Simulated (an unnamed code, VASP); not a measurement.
# Cross-check of W (100) between VASP and the unnamed code

Wanted: the spread between two codes on one cell, functional and k mesh. The cell is taken from a series of runs on this material, whose earlier steps may have relaxed, scaled, displaced or heated it; both programs get it as it stands.

Program: the unnamed code. Level of theory: plane waves, with VASP 6.6.1 beside it; PBE. Results are calculated unless marked as measured.

**1. The structure**

The cell holds 4 atoms: 4 W. Its edges and angles: a = 3.160 Å, b = 3.160 Å, c = 18.740 Å, α = 90.0°, β = 90.0°, γ = 90.0°. Vacuum lies along c.

**2. VASP: single point, PBE**

With cell and atoms fixed, the geometry can't cause a difference; cores, projectors, grids and the points listed under the comparison can.

Lines of VASP's logs that name or quote its potential files are left out.

INCAR

```
SYSTEM = W
PREC = Accurate
ENCUT = 520
EDIFF = 1E-06
NELM = 120
ISMEAR = -1
SIGMA = 0.1
LREAL = .FALSE.
ALGO = Normal
GGA = PE
NBANDS = 18
LASPH = .TRUE.
LORBIT = 11
LWAVE = .FALSE.
LCHARG = .FALSE.
ISIF = 2
LDIPOL = .TRUE.
IDIPOL = 3
DIPOL = 0.5 0.5 0.501
LVHAR = .TRUE.
GGA_COMPAT = .FALSE.
NELMDL = -8
```

POSCAR

```
W
1.0
    3.1600000000      0.0000000000      0.0000000000
    0.0000000000      3.1600000000      0.0000000000
    0.0000000000      0.0000000000     18.7400000000
W
4
Direct
    0.5000000000      0.5000000000      0.3735325507
    0.0000000000      0.0000000000      0.4578441836
    0.5000000000      0.5000000000      0.5474129970
    0.0000000000      0.0000000000      0.6225842313
```

KPOINTS

```
Automatic mesh
0
Gamma
10 10 1
0 0 0
```

PAW data sets: W (PBE family, release 64).

Run with:

```bash
$ mpirun -np 1 vasp_std
```

Numbers of over 12 decimals in the logs are rounded to 6 here.

The log of the run:

```text
[banner, memory and clock lines left out]
running    1 mpi-ranks, on    1 nodes
 distrk:  each k-point on    1 cores,    1 groups
 distr:  one band on    1 cores,    1 groups

 POSCAR found type information on POSCAR W
 POSCAR found :  1 types and       4 ions
 LDA part: xc-table for (Slater+PW92), standard interpolation
 POSCAR, INCAR and KPOINTS ok, starting setup
 FFT: planning ... GRIDC
 FFT: planning ... GRID_SOFT
 FFT: planning ... GRID
 WAVECAR not read
 entering main loop
       N       E                     dE             d eps       ncg     rms          rms(c)
DAV:   1     0.110852421133E+03    0.11085E+03   -0.87655E+03   756   0.103E+03
DAV:   2    -0.372238809441E+02   -0.14808E+03   -0.14128E+03  1110   0.220E+02
DAV:   3    -0.505809367360E+02   -0.13357E+02   -0.12985E+02  1006   0.652E+01
DAV:   4    -0.512343878765E+02   -0.65345E+00   -0.64632E+00  1284   0.132E+01
DAV:   5    -0.512503468166E+02   -0.15959E-01   -0.15831E-01  1120   0.191E+00
DAV:   6    -0.512507666617E+02   -0.41985E-03   -0.41956E-03  1312   0.294E-01
DAV:   7    -0.512507749572E+02   -0.82955E-05   -0.82889E-05  1112   0.382E-02
DAV:   8    -0.512507752598E+02   -0.30260E-06   -0.30251E-06  1136   0.573E-03    0.347E+01
DAV:   9    -0.518587033752E+02   -0.60793E+00   -0.54820E+01  1290   0.246E+01    0.200E+01
DAV:  10    -0.893660160102E+02   -0.37507E+02   -0.49677E+02  1462   0.885E+01    0.232E+01
DAV:  11    -0.527766673843E+02    0.36589E+02   -0.27930E+02  1392   0.624E+01    0.154E+01
DAV:  12    -0.474924275977E+02    0.52842E+01   -0.47399E+01  1288   0.342E+01    0.621E+00
DAV:  13    -0.470648115691E+02    0.42762E+00   -0.63270E+00  1286   0.106E+01    0.340E+00
DAV:  14    -0.470798572218E+02   -0.15046E-01   -0.64249E-01  1198   0.378E+00    0.292E+00
[...]
DAV:  26    -0.469344499236E+02    0.28243E-04   -0.54378E-04  1186   0.919E-02    0.675E-02
DAV:  27    -0.469344192244E+02    0.30699E-04   -0.22065E-04  1184   0.735E-02    0.144E-02
DAV:  28    -0.469344575616E+02   -0.38337E-04   -0.31827E-05  1194   0.259E-02    0.185E-02
DAV:  29    -0.469344726094E+02   -0.15048E-04   -0.96730E-06   996   0.127E-02    0.225E-02
DAV:  30    -0.469344789212E+02   -0.63118E-05   -0.25124E-05  1192   0.253E-02    0.554E-03
DAV:  31    -0.469344864561E+02   -0.75348E-05   -0.52516E-06   930   0.105E-02    0.111E-02
DAV:  32    -0.469344888624E+02   -0.24063E-05   -0.28028E-06   606   0.906E-03    0.605E-03
DAV:  33    -0.469344894652E+02   -0.60285E-06   -0.79009E-07   444   0.455E-03
   1 F= -.46934489E+02 E0= -.46848672E+02  d E =-.171634E+00
```

OUTCAR, selected parts (step 2):

```text
ion  position               nearest neighbor table
   1  0.500  0.500  0.374-   2 2.74   2 2.74   2 2.74   2 2.74   3 3.26
   2  0.000  0.000  0.458-   1 2.74   1 2.74   1 2.74   1 2.74   3 2.79   3 2.79   3 2.79   3 2.79
                             4 3.09
   3  0.500  0.500  0.547-   4 2.64   4 2.64   4 2.64   4 2.64   2 2.79   2 2.79   2 2.79   2 2.79
                             1 3.26
   4  0.000  0.000  0.623-   3 2.64   3 2.64   3 2.64   3 2.64   2 3.09

  LATTYP: Found a simple tetragonal cell.
 ALAT       =     3.1600000000
 C/A-ratio  =     5.9303797468

 Subroutine GETGRP returns: Found  8 space group operations
 (whereof  8 operations were pure point group operations)

The static configuration has the point symmetry C_4v.

 Found     21 irreducible k-points:

   k-points           NKPTS =     21   k-points in BZ     NKDIM =     21   number of bands    NBANDS=     18

   dimension x,y,z NGX =    24 NGY =   24 NGZ =  140
   dimension x,y,z NGXF=    48 NGYF=   48 NGZF=  280

   ENCUT  =  520.0 eV  38.22 Ry    6.18 a.u.   5.88  5.88 34.84*2*pi/ulx,y,z

   NELECT =      24.0000    total number of electrons

 k-points in reciprocal lattice and weights: Automatic mesh
   0.00000000  0.00000000  0.00000000       0.010
   0.10000000  0.00000000  0.00000000       0.040
   0.20000000  0.00000000  0.00000000       0.040
   0.30000000  0.00000000  0.00000000       0.040
   0.40000000  0.00000000  0.00000000       0.040
   0.50000000  0.00000000  0.00000000       0.020
   0.10000000  0.10000000  0.00000000       0.040
   0.20000000  0.10000000  0.00000000       0.080
   0.30000000  0.10000000  0.00000000       0.080
[...]
0.50000000  0.40000000  0.00000000       0.040
   0.50000000  0.50000000  0.00000000       0.010

 dipolmoment           0.000000      0.000000     -0.004579 electrons x Angstroem

 average (electrostatic) potential at core
       1 -45.5820       2 -45.5929       3 -45.4501       4 -45.3899

 E-fermi :  -0.0705

 k-point     1 :       0.0000    0.0000    0.0000
  band No.  band energies     occupation
    ...
     10      -0.5839      1.98828
     11      -0.4653      1.96216
     12      -0.2212      1.63713
     13      -0.2212      1.63713
     14      -0.1844      1.51495
     15       0.7830      0.00039
     16       1.1750      0.00001
     17       1.1750      0.00001
     18       1.4940      0.00000

 k-point     2 :       0.1000    0.0000    0.0000
  band No.  band energies     occupation
    ...
      9      -0.9187      1.99959
     10      -0.6700      1.99503
     11      -0.4402      1.95160
     12      -0.1600      1.41994
     13      -0.0399      0.84836
     14       0.1595      0.18223
     15       0.3351      0.03404
     16       1.3505      0.00000
     17       1.5924      0.00000
     18       1.8180      0.00000

 k-point     3 :       0.2000    0.0000    0.0000
  band No.  band energies     occupation
    ...
      9      -1.4739      2.00000
     10      -0.8226      1.99892
     11      -0.6510      1.99399
     12      -0.1172      1.22941
     13       0.0122      0.60878
     14       0.4321      0.01305
     15       0.7222      0.00072
     16       1.2080      0.00001
     17       1.6957      0.00000
     18       2.2860      0.00000

  Total       -6.1931133     -6.1931133     -4.0123459      0.0000000      0.0000000      0.0000000
  in kB      -53.0244115    -53.0244115    -34.3530414      0.0000000      0.0000000      0.0000000
  external PRESSURE =     -46.8006214 kB  Pullay stress =       0.0000000 kB

  energy-cutoff  :      520.00
  volume of cell :      187.13
      direct lattice vectors                 reciprocal lattice vectors
     3.160000000  0.000000000  0.000000000     0.316455696  0.000000000  0.000000000
     0.000000000  3.160000000  0.000000000     0.000000000  0.316455696  0.000000000
     0.000000000  0.000000000 18.740000000     0.000000000  0.000000000  0.053361793

 POSITION                                       TOTAL-FORCE (eV/Angst)
 -----------------------------------------------------------------------------------
      1.58000      1.58000      7.00000         0.000000      0.000000      2.016848
      0.00000      0.00000      8.58000         0.000000     -0.000000     -1.832750
      1.58000      1.58000     10.25852        -0.000000     -0.000000      0.160115
      0.00000      0.00000     11.66723         0.000000     -0.000000     -0.344212
 -----------------------------------------------------------------------------------
    total drift:                                0.000000      0.000000      0.001074

  FREE ENERGIE OF THE ION-ELECTRON SYSTEM (eV)
  ---------------------------------------------------
  free  energy   TOTEN  =       -46.9344894652 eV

  energy  without entropy=      -46.7628553219  energy(sigma->0) =      -46.84867239

 vacuum level on the upper side and lower side of the slab         4.044         4.127

 total charge
# of ion       s       p       d       tot
------------------------------------------
    1        0.632   0.381   3.997   5.010
    2        0.675   0.666   4.098   5.438
    3        0.703   0.688   4.213   5.604
    4        0.668   0.429   4.132   5.229
--------------------------------------------------
tot          2.678   2.163  16.440  21.281

[... 3 further parts left out ...]
```

**3. The unnamed code: single point, PBE**

The unnamed code runs on its default PAW (the set named soft_2) files.

The same cell, functional, mesh and smearing now go to the unnamed code, which takes its cutoff from its data sets.

input.yaml

```yaml
crystal:
  lattice:
    - [3.16, 0.0, 0.0]
    - [0.0, 3.16, 0.0]
    - [0.0, 0.0, 18.74]
  atoms:
    - { symbol: W, position: [0.5, 0.5, 0.3735325507] }
    - { symbol: W, position: [0.0, 0.0, 0.4578441836] }
    - { symbol: W, position: [0.5, 0.5, 0.547412997] }
    - { symbol: W, position: [0.0, 0.0, 0.6225842313] }
kpoints:
  mp_grid: { grid: [10, 10, 1] }
hamiltonian:
  xc: pbe
scf:
  occupations: { method: fermi_dirac, width: 0.1 }
efield:
  axis: 3
  dipole_correction: true
  ramp_width: 0.05
output:
  forces: true
  write_potential: true
  write_density: true
  volumetric_format: npy
```

Run with:

```bash
$ dft run input.yaml --threads 4 --pin off --max-ram 8192MiB --backend cpu --events-out ev --progress --plain --runs-dir out
```

The log of the run:

```text
Engine: dft, x86_64-unknown-linux-gnu
Pseudopotentials: kind: paw
Pseudopotential: W, paw, valence charge 14, recommended cutoff 420 eV (normal), W.paw
Functional definition: PBE
  parameter kappa = 0.804
  parameter beta = 0.066725
  exchange = pbe_x(kappa = kappa, mu = beta*pi^2/3)
  correlation = pbe_c(beta = beta)
Crystal: 4 atoms, lattice volume = 187.130 Å³
Basis set: ecut = 420 eV, 3695 PW (Γ), exchange–correlation on 48×48×256 points (8 copies of the dense FFT grid, shifted against one another)
Bands: 34, of which v1, the nominal top of the filled ones, is band 28 counted from 1 (27 counted from 0)
Symmetry: 8 space group operations
Space group: P4mm (ITA 99), of the structure as read, at distance tolerance 5.7e-5 Å
k-points: 21 of 100
Non-local potential: W, projectors of the file, l = 0: 3, l = 1: 2, l = 2: 2, l = 3: 1
PAW form: soft (Blöchl's): semilocal exchange-correlation on the pseudo side does not see the compensation charge
PAW one-centre angular grid: W, 590 points (default); XC on 64 Gauss nodes
Initial density: superposition of atomic densities (neutral atoms: chi_scale 0, normalization atom), corrected by the library's trained network
Initial wavefunctions: pseudopotential atomic-orbital guess
Functional: x = pbe(κ = 0.804, μ = 0.219515), c = pbe(β = 0.066725)
SCF iter   1: F=—  HF=-41534.226401 eV  |F-HF|=—  |Δ(HF+E_count)|=         —  Δρ=7.08e-3  dr2=6.01e-1  ethr=1.77e-3  p=-0.001 e·Å  D=-8.62e-4 V/Å  ΔV_dip=0.02 eV  dr2_dipole=1.20e-1  V_vac-E_F(+/−)=4.51/4.49 eV  ⟨swp⟩=8.0  Hψ=3456  notcnv=0
efield: sawtooth ramp at fractional position 0.9731 (placed from the atoms, in the widest stretch of the axis that holds none; the zero of the levels goes with the place), width 0.0500; the density the first Hamiltonian is built on has a dipole p = -0.001 e·Å; the dipole correction subtracts the counter field D = -8.62e-4 V/Å, which shifts the + side's vacuum level by +0.02 eV against the − side's; the planar-averaged density in the ramp window peaks in size at 1.1e-4 e/Å³
preconditioner: auto → LDOS  [metal: Δε(μ)=0.037 eV  Ē_g=4.151 eV  σ=0.100 eV  W_gap=0.09  n_scr=40 (ndim 8)  ℏωp=13.3 eV  f_vac=0.543  D(μ)=5.04/eV (n_scr^D=32)  β→1.0]
SCF iter   2: F=—  HF=-41534.188363 eV  |F-HF|=—  |Δ(HF+E_count)|=   3.80e-2  Δρ=2.76e-3  dr2=4.75e-2  ethr=1.07e-3  p=0.007 e·Å  D=6.43e-3 V/Å  ΔV_dip=-0.12 eV  dr2_dipole=3.57e-3  V_vac-E_F(+/−)=4.07/4.19 eV  ⟨swp⟩=2.2  Hψ=1094  notcnv=0
SCF iter   3: F=—  HF=-41534.190261 eV  |F-HF|=—  |Δ(HF+E_count)|=   1.90e-3  Δρ=9.44e-4  dr2=7.80e-3  ethr=8.48e-5  p=0.005 e·Å  D=5.06e-3 V/Å  ΔV_dip=-0.09 eV  dr2_dipole=1.68e-4  V_vac-E_F(+/−)=4.13/4.23 eV  ⟨swp⟩=2.2  Hψ=1135  notcnv=0
SCF iter   4: F=—  HF=-41534.189980 eV  |F-HF|=—  |Δ(HF+E_count)|=   2.81e-4  Δρ=3.14e-4  dr2=2.09e-4  ethr=1.39e-5  p=0.005 e·Å  D=4.82e-3 V/Å  ΔV_dip=-0.09 eV  dr2_dipole=3.81e-7  V_vac-E_F(+/−)=4.10/4.19 eV  ⟨swp⟩=2.0  Hψ=945  notcnv=0
SCF iter   5: F=—  HF=-41534.190094 eV  |F-HF|=—  |Δ(HF+E_count)|=   1.14e-4  Δρ=1.25e-4  dr2=4.59e-5  ethr=3.74e-7  p=0.005 e·Å  D=4.52e-3 V/Å  ΔV_dip=-0.08 eV  dr2_dipole=2.18e-6  V_vac-E_F(+/−)=4.10/4.18 eV  ⟨swp⟩=3.4  Hψ=1373  notcnv=0
SCF iter   6: F=—  HF=-41534.190064 eV  |F-HF|=—  |Δ(HF+E_count)|=   2.95e-5  Δρ=3.27e-5  dr2=2.84e-6  ethr=8.20e-8  p=0.005 e·Å  D=4.42e-3 V/Å  ΔV_dip=-0.08 eV  dr2_dipole=7.93e-8  V_vac-E_F(+/−)=4.10/4.18 eV  ⟨swp⟩=2.0  Hψ=937  notcnv=0
SCF iter   7: F=—  HF=-41534.190066 eV  |F-HF|=—  |Δ(HF+E_count)|=   2.13e-6  Δρ=8.30e-6  dr2=3.04e-7  ethr=5.08e-9  p=0.004 e·Å  D=4.34e-3 V/Å  ΔV_dip=-0.08 eV  dr2_dipole=5.45e-8  V_vac-E_F(+/−)=4.10/4.18 eV  ⟨swp⟩=2.3  Hψ=1088  notcnv=0
SCF iter   8: F=-41534.190067 eV  HF=-41534.190067 eV  |F-HF|=5.01e-9  |Δ(HF+E_count)|=   1.40e-7  Δρ=2.23e-6  dr2=2.64e-8  ethr=1.79e-10  p=0.004 e·Å  D=4.33e-3 V/Å  ΔV_dip=-0.08 eV  dr2_dipole=5.03e-11  V_vac-E_F(+/−)=4.10/4.18 eV  ⟨swp⟩=14.7  Hψ=6358  notcnv=0
SCF 1 converged in 8 iterations: F = -41534.190067 eV  dr2 = 2.64e-8
  greatest PAW one-centre occupation: 1.000 electrons in one spin orbital (limit 2), on the W atom at site 1 (counted from 0), in its partial waves of l = 0
WARN: The output density's exchange-correlation potential varies sharply where the density is thin. Do not read a vacuum level from v_tot or v_xc, or from such a field of the output density. On a cell that repeats whose density bears no net charge and no dipole along the vacuum's axis use v_es (v_loc + v_h of the components); under efield.dipole_correction with no amplitude use v_es + v_field, which holds any externa [...]
SCF converged after 8 iterations
Free energy (F): -41534.190067 eV
Harris-Foulkes:  -41534.190067 eV  (|F-HF|=5.01e-9)
Internal energy: -41534.018740 eV  (E = F + TS)
E sigma→0 (E₀):  -41534.104403 eV
Entropy (-TS):   -0.171327 eV (-42.832 meV/atom)
Fermi energy:    4.969005 eV
Dipole field:    D = 0.004322 V/Å  (p = 0.004470 e·Å, saw-weighted, corrected)
Work function:   Φ+ = 4.0973 eV   Φ− = 4.1784 eV
Levels:          The Fermi level and band energies are counted from a zero that moves with the ramp; work functions are not
--- Per-component energies (eV) ---
  E_band       = -1285.161528
  E_kinetic    = 1788.914958
  E_local      = -42089.860919  (includes V_loc(G=0)·N_el)
  E_nonlocal   = 7.828283
  E_hartree    = 20226.771227
  E_xc         = -1060.262234
  E_vxc        = -945.273482  (∫ρ·V_xc dr)
  E_paw        = -34250.537259  (= ΣΔE_a)
  E_vpaw       = -500.333904  (= ΣTr[D̂ρ^β])
  E_aug_tail   = -0.000233  (compensation charges beyond the density's cutoff)
  E_efield     = 0.000010  (sawtooth field / dipole correction)
  E_vefield    = -0.010346  (∫n·V_field dr)
  E_ewald      = 13843.127428
  E_smearing   = -0.171327  (= −TS)
  E_closure    = -0.000000  (closes the sum)
  Σ components = -41534.190067   (vs F -41534.190067, Δ=0.00e0)
--- Forces (eV/Å), atoms counted from 1 ---
  atom   1  W      0.00000000     0.00000000     1.77002417
  atom   2  W     -0.00000000    -0.00000000    -1.74201997
  atom   3  W      0.00000000     0.00000000     0.00832719
  atom   4  W     -0.00000000     0.00000000    -0.03634908
  max |Σ_I F_I| component: 1.77e-5 eV/Å
--- Band table (eV; the first three rows and the last of 21) ---
  k-point 0: bands = [... 24 lower, 4.2994, 4.4568, 4.5832, 4.8222, 4.8222, 4.8635, 5.8214, 6.2207, ... 2 higher]
  k-point 1: bands = [... 24 lower, 4.1241, 4.3745, 4.6044, 4.8778, 5.0008, 5.2044, 5.3791, 6.3960, ... 2 higher]
  k-point 2: bands = [... 24 lower, 3.5654, 4.2189, 4.3921, 4.9220, 5.0558, 5.4731, 5.7662, 6.2448, ... 2 higher]
  k-point 20: bands = [... 24 lower, 3.7178, 3.7178, 6.6057, 6.6057, 7.0013, 7.0092, 7.6200, 7.6200, ... 2 higher]
```

It took 1.9 s on 4 threads of Intel Xeon 6975P-C (Granite Rapids), shared host; peak memory 0.56 GiB.

Reading the cycles: dr2 is the Hartree energy of the density residual (eV), the measure of convergence; HF is the Harris–Foulkes estimate of the energy, which meets the free energy F at convergence.

**4. Comparison**

Known differences besides the potentials themselves: the data sets hold 56 valence electrons in the unnamed code (on its default PAW (the set named soft_2) files) and 24 in VASP; the cutoff is 420 eV in the unnamed code and 520 eV in VASP. Total energies have different zeros and are not compared.

The two programs side by side:

```csv
quantity,unnamed code,VASP,difference
"work function, lower of the two faces (eV)",4.10,4.11,-0.02
"work function, higher of the two faces (eV)",4.18,4.20,-0.02
```

Forces (eV/Å; atoms numbered as in POSCAR):

| atom | unnamed code x, y, z | VASP x, y, z |
| --- | --- | --- |
| W1 | 0.000, 0.000, 1.770 | 0.000, 0.000, 2.017 |
| W2 | 0.000, 0.000, -1.742 | 0.000, 0.000, -1.833 |
| W3 | 0.000, 0.000, 0.008 | 0.000, 0.000, 0.160 |
| W4 | 0.000, 0.000, -0.036 | 0.000, 0.000, -0.344 |

The forces differ by 125 meV/Å r.m.s., which is 15.7 % of the r.m.s. force of 0.794 eV/Å (both taken over all components). Where the cell holds vacuum, a pressure given here is an average over it and none of the material.

**5. Further runs**

Further runs change the set-up of one program: the unnamed code's method, potentials or start, or VASP's data sets, cutoff or form of LDA. The table gives the unnamed code less VASP for each quantity, since a change that brings one quantity closer may part another.

```
                                                run  r.m.s. force difference (meV/Å)  work function, lower of the two faces (eV)  work function, higher of the two faces (eV)
                                           as above                              125                                      -0.017                                       -0.019
VASP with the data sets W_sv and a cutoff of 400 eV                               18                                     -6.0e-5                                      -0.0020
```

**6. Results**

```yaml
r_m_s_force_difference_single_point_pbe: 16 % of the r.m.s. force
```

In words: The r.m.s. force difference is 16 % of the r.m.s. force (single point, PBE), beyond the 3 % picked in this series as the mark of a large difference. The data sets hold unlike numbers of valence electrons (56 in the unnamed code and 24 in VASP), so part of the differences may come from the potentials. Single point, PBE, VASP with the data sets W_sv and a cutoff of 400 eV: r.m.s. force difference goes from 125 to 18 meV/Å; the difference in work function, lower of the two faces goes from -0.017 to -6.0e-5 eV; the difference in work function, higher of the two faces goes from -0.019 to -0.0020 eV. How closely two codes agree says nothing of how well the functional describes the real material.

[Lines on the potential files, build, host, timing and source positions are cut from VASP's logs without a mark.]

[Logs are printed without paths, hosts, clocks, repeated set-up lines and the standing remarks that a program may print on its own settings, such as how far it seeks lower states.]

[Hosts, paths, dates, database ids (printed as entryN), source tags and the programs' standing remarks are cut or masked in the printed files.]

[VASP runs that did not converge can be left out without a line of their own.]
